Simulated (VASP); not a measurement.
Input of a VASP 6.6.1 run:

File INCAR:

```
ALGO     = Normal         # electronic algorithm
EDIFF    = 1E-6           # SCF threshold, eV
ENCUT    = 520            # plane-wave cutoff, eV
GGA      = PE             # functional
ISIF     = 2              # what is computed and relaxed
ISMEAR   = -1             # smearing method
LASPH    = True           # aspherical terms in the spheres
LCHARG   = True           # write CHGCAR
LELF     = True           # ELF
LREAL    = False          # projectors in reciprocal space
LVHAR    = True         
LWAVE    = False          # write WAVECAR
NBANDS   = 24             # bands
NELM     = 60             # most SCF steps
PREC     = Accurate       # precision mode
SIGMA    = 0.1            # smearing width, eV
```

The input KPOINTS:

```
k-points
0
Gamma
  4 4 2
```

POSCAR

```
TlSbF2
1.0
    1.9158723100      3.3183881900     -0.0000007400
   -1.9158723100      3.3183881900     -0.0000007400
    0.0000000000     -2.2122572900      6.7262684900
F Sb Tl
2 1 1
Direct
    0.4622055270      0.2669169380      0.7446807315
    0.5336796069      1.0663737717      0.2285838257
    0.5098859400      0.4611530471      0.5069777877
   -0.0055070597     -0.0078381128     -0.0016718051
```

Potentials or basis: VASP PAW PBE potentials, release 64 (F, Sb, Tl_d).

Command:

```sh
$ cat potpaw_PBE.64/F/POTCAR potpaw_PBE.64/Sb/POTCAR potpaw_PBE.64/Tl_d/POTCAR > POTCAR
$ mpirun -np 1 vasp_std > vasp.out
```

Problem. Predict the largest force.

Solution. 0.881 eV/Å.

Problem. Estimate the pressure.

Solution. 7.6 GPa.

Forces on the atoms (eV/Å):
```
F   -0.762 -0.440  0.037
F    0.297  0.546  0.295
Sb  -0.185  0.436 -0.404
Tl   0.650 -0.542  0.073
```

Caveat: the k mesh is coarse (spacing up to 0.48 Å⁻¹), so the values aren't converged. Spin-orbit coupling is left out, which matters for the levels of Sb, Tl.

The PBE single point behind this (4 atoms in its input) took 32 s (wall time) on one MPI rank of Intel Xeon Platinum 8488C (Sapphire Rapids). The host was shared with other jobs, which can slow a run.
